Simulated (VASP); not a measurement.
# Energy against moment in zigzag W chain, bond 2.672 A, part 3 of 3

Aim: the energy of zigzag W chain, bond 2.672 A as a function of its total moment.

VASP 6.6.1, plane waves and PAW; the level of theory is named at each step.

So far. Step 8 (Fixed spin moment, fixed moment 1.71): Energy at zero smearing: -16.87779 eV.

## Step 9: Fixed spin moment, fixed moment 2.06

Level of this step: LDA, spin-polarised, total moment fixed; plane waves and PAW (W) (VASP).

Input file INCAR:

```
SYSTEM = W
PREC = Normal
ENCUT = 350
EDIFF = 1E-06
NELM = 150
ISMEAR = 1
SIGMA = 0.1
LREAL = .FALSE.
ALGO = Normal
GGA = CA
NBANDS = 15
ISPIN = 2
MAGMOM = 1.03 1.03
LASPH = .TRUE.
LMAXMIX = 4
LORBIT = 11
LWAVE = .FALSE.
LCHARG = .FALSE.
KPAR = 2
AMIX = 0.2
BMIX = 1E-04
AMIX_MAG = 0.8
BMIX_MAG = 1E-04
NUPDOWN = 2.06
```

Input file POSCAR:

```
W
1.0
   12.0000000000      0.0000000000      0.0000000000
    0.0000000000     12.0000000000      0.0000000000
    0.0000000000      0.0000000000      3.2064000000
W
2
Direct
    0.4109333333      0.5000000000      0.0000000000
    0.5890666667      0.5000000000      0.5000000000
```

Input file KPOINTS:

```
Automatic mesh
0
Gamma
1 1 19
0 0 0
```

PAW data sets: W (LDA family, release 64).

Launch:

```
> mpirun -np 2 vasp_std
```

What it wrote:

```text
[... set-up lines as in an earlier step ...]
 entering main loop
       N       E                     dE             d eps       ncg     rms          rms(c)
DAV:   1     0.385332143791E+02    0.38533E+02   -0.21841E+03   600   0.345E+02
DAV:   2    -0.898764184264E+01   -0.47521E+02   -0.43738E+02  1177   0.566E+01
DAV:   3    -0.185351296708E+02   -0.95475E+01   -0.87957E+01   876   0.337E+01
DAV:   4    -0.188375927253E+02   -0.30246E+00   -0.29773E+00   715   0.785E+00
[...]
DAV:  12    -0.168158982194E+02   -0.16995E-04   -0.36852E-04   784   0.551E-02    0.281E-02
DAV:  13    -0.168159160077E+02   -0.17788E-04   -0.54110E-05   816   0.234E-02    0.133E-02
DAV:  14    -0.168159161785E+02   -0.17088E-06   -0.57171E-06   831   0.850E-03
   1 F= -.16815916E+02 E0= -.16815722E+02  d E =-.582654E-03  mag=     2.0600
```

Elapsed: 8.8 s, on 2 MPI ranks of Intel Xeon 6975P-C (Granite Rapids), shared host; peak memory 0.42 GiB.

From OUTCAR (step 9):

```text
  Total      -14.1725246     -0.0753110    -14.3851955      0.0000000      0.0000000      0.0000000
  in kB      -49.1787640     -0.2613298    -49.9167337      0.0000000      0.0000000      0.0000000
  external PRESSURE =     -33.1189425 kB  Pullay stress =       0.0000000 kB

 POSITION                                       TOTAL-FORCE (eV/Angst)
 -----------------------------------------------------------------------------------
      4.93120      6.00000      0.00000         6.600236      0.000000      0.000000
      7.06880      6.00000      1.60320        -6.600236      0.000000      0.000000
 -----------------------------------------------------------------------------------
    total drift:                                0.000000     -0.000000      0.000000

  FREE ENERGIE OF THE ION-ELECTRON SYSTEM (eV)
  ---------------------------------------------------
  free  energy   TOTEN  =       -16.8159161785 eV

  energy  without entropy=      -16.8153335242  energy(sigma->0) =      -16.81572196

 magnetization (x)
# of ion       s       p       d       tot
------------------------------------------
    1        0.085   0.037   0.618   0.740
    2        0.085   0.037   0.618   0.740
--------------------------------------------------
tot          0.170   0.075   1.235   1.480

[... 2 parts as in an earlier step ...]

[... 1 further part left out ...]
[key lines of the parts left out:]
E-fermi :  -3.7572
```

Energy at zero smearing: -16.81572 eV.

## Step 10: Fixed spin moment, fixed moment 2.4

INCAR, as its differences from that of step 9:

```diff
@@ -12,3 +12,3 @@
 ISPIN = 2
-MAGMOM = 1.03 1.03
+MAGMOM = 1.2 1.2
 LASPH = .TRUE.
@@ -23,2 +23,2 @@
 BMIX_MAG = 1E-04
-NUPDOWN = 2.06
+NUPDOWN = 2.4
```

POSCAR is that of step 9.

KPOINTS is that of step 9.

Launch:

```
> mpirun -np 2 vasp_std
```

What it wrote:

```text
[... set-up lines as in an earlier step ...]
 entering main loop
       N       E                     dE             d eps       ncg     rms          rms(c)
DAV:   1     0.387637709836E+02    0.38764E+02   -0.21837E+03   600   0.345E+02
DAV:   2    -0.882684953389E+01   -0.47591E+02   -0.43973E+02  1177   0.567E+01
DAV:   3    -0.183911357618E+02   -0.95643E+01   -0.87677E+01   876   0.336E+01
DAV:   4    -0.186982993890E+02   -0.30716E+00   -0.30151E+00   715   0.789E+00
[...]
DAV:  12    -0.167526975307E+02    0.23416E-04   -0.27764E-04   805   0.539E-02    0.256E-02
DAV:  13    -0.167527017719E+02   -0.42413E-05   -0.26099E-05   744   0.174E-02    0.129E-02
DAV:  14    -0.167527010933E+02    0.67860E-06   -0.74345E-06   721   0.967E-03
   1 F= -.16752701E+02 E0= -.16755420E+02  d E =0.815734E-02  mag=     2.4000
```

Wall time 9.2 s (2 MPI ranks); peak memory 0.43 GiB; 17 s of CPU time.

From OUTCAR (step 10):

```text
  Total      -13.8692260     -0.0700538    -13.8526306      0.0000000      0.0000000      0.0000000
  in kB      -48.1263155     -0.2430872    -48.0687294      0.0000000      0.0000000      0.0000000
  external PRESSURE =     -32.1460440 kB  Pullay stress =       0.0000000 kB

 POSITION                                       TOTAL-FORCE (eV/Angst)
 -----------------------------------------------------------------------------------
      4.93120      6.00000      0.00000         6.458641      0.000000      0.000000
      7.06880      6.00000      1.60320        -6.458641      0.000000      0.000000
 -----------------------------------------------------------------------------------
    total drift:                                0.000000     -0.000000      0.000000

  FREE ENERGIE OF THE ION-ELECTRON SYSTEM (eV)
  ---------------------------------------------------
  free  energy   TOTEN  =       -16.7527010933 eV

  energy  without entropy=      -16.7608584364  energy(sigma->0) =      -16.75542021

 magnetization (x)
# of ion       s       p       d       tot
------------------------------------------
    1        0.096   0.042   0.730   0.868
    2        0.096   0.042   0.730   0.868
--------------------------------------------------
tot          0.192   0.084   1.461   1.736

[... 2 parts as in an earlier step ...]

[... 1 further part left out ...]
[key lines of the parts left out:]
E-fermi :  -3.7322
```

Energy at zero smearing: -16.75542 eV.

## Step 11: Summary

This step: fixed spin moments, LDA; plane waves and PAW (VASP 6.6.1).

No new run; the numbers come from the runs before.

Numbers from this step:

| Property | Result |
| --- | --- |
| free moment | 0 μB |
| magnetic energy | 0.001135 meV/magnetic atom |

The energy above the free run by moment of the cell:

```csv
moment of the cell (μB),energy above the free run (meV/magnetic atom)
0.000,0.00113
0.340,2.65
0.690,11.9
1.030,30.7
1.370,59.0
1.710,88.1
2.060,119
2.400,149
```

## Step 12: What came out

* free moment: 0.00268 μB

What this shows: Left free, the cell holds 0.00 μB. Forcing 2.4 μB costs 149 meV a magnetic atom. The cell is non-magnetic at this level.

[Lines on the potential files, build, host, timing and source positions are cut from VASP's logs without a mark.]

[Logs are printed without paths, hosts, clocks, repeated set-up lines and the standing remarks that a program may print on its own settings, such as how far it seeks lower states.]

[Hosts, paths, dates, database ids (printed as entryN), source tags and the programs' standing remarks are cut or masked in the printed files.]

[Runs that stopped without an error message from VASP are left out.]

[In band tables of VASP the shares of atoms and orbitals are scaled to a sum of 1 inside the atoms' spheres.]
